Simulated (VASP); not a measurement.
VASP ran on this input.

KPOINTS:
```
Automatic mesh
0
Gamma
11 11 11
0 0 0
```

INCAR:
```
SYSTEM = TaC
PREC = Accurate
ENCUT = 520
EDIFF = 1E-6
NELM = 100
ALGO = Normal
LREAL = .FALSE.
LASPH = .TRUE.
ISMEAR = 1
SIGMA = 0.1
GGA = PE
LMAXMIX = 6
LWAVE = .FALSE.
LCHARG = .FALSE.
ISIF = 2
NBANDS = 6
```

**POSCAR**
```
TaC
1
    0.0000000000     2.2300000000     2.2300000000
    2.2300000000     0.0000000000     2.2300000000
    2.2300000000     2.2300000000     0.0000000000
Ta C
1 1
Direct
  0.0000000000   0.0000000000   0.0000000000
  0.5000000000   0.5000000000   0.5000000000
```

POTCAR, in this order: Ta_pv C (PBE.64 set). Program: vasp_std.

Output

standard output:
```
 POSCAR found type information on POSCAR TaC
 POSCAR found :  2 types and       2 ions
 Reading from existing POTCAR
 Reading from existing POTCAR
 LDA part: xc-table for (Slater+PW92), standard interpolation

 -----------------------------------------------------------------------------
|                                                                             |
|     EEEEEEE  RRRRRR   RRRRRR   OOOOOOO  RRRRRR      ###     ###     ###     |
|     E        R     R  R     R  O     O  R     R     ###     ###     ###     |
|     E        R     R  R     R  O     O  R     R     ###     ###     ###     |
|     EEEEE    RRRRRR   RRRRRR   O     O  RRRRRR       #       #       #      |
|     E        R   R    R   R    O     O  R   R                               |
|     E        R    R   R    R   O     O  R    R      ###     ###     ###     |
|     EEEEEEE  R     R  R     R  OOOOOOO  R     R     ###     ###     ###     |
|                                                                             |
|     The number of bands is not sufficient to hold all electrons. I am       |
|     sorry, but this calculation does not make sense. If you want to         |
|     calculate only selected states, you need to set either EFERMI or        |
|     EREF. EREF specifies around which energy states are supposed to be      |
|     calculated.                                                             |
|     I found NBANDS = 6, NELECT = 15.                                        |
|                                                                             |
|       ---->  I REFUSE TO CONTINUE WITH THIS SICK JOB ... BYE!!! <----       |
|                                                                             |
 -----------------------------------------------------------------------------
```

Problem. From input and log, find the fault in this run and mend it.

Solution. The cause: NBANDS is too small to hold all electrons. VASP stops with an error: The number of bands is not sufficient to hold all electrons. I am sorry, but this calculation does not make sense. If you want to calculate only selected states, you need to set either EFERMI or EREF. EREF specifies around which energy states are supposed to be calculated. I found NBANDS = 6, NELECT = 15. ----> I REFUSE TO CONTINUE WITH THIS SICK JOB ... BYE!!! <---- To mend it, remove NBANDS.

The mended run (PBE GGA, plane waves, VASP's PBE PAW potentials (set 64)) converges, and its OSZICAR ends with
```
   1 F= -.22196750E+02 E0= -.22196715E+02  d E =-.105790E-03
```

The compound is TaC in the rock salt structure. The cell was not relaxed at this level. The electron count is odd and the run is not spin-polarised, which forces a metal.
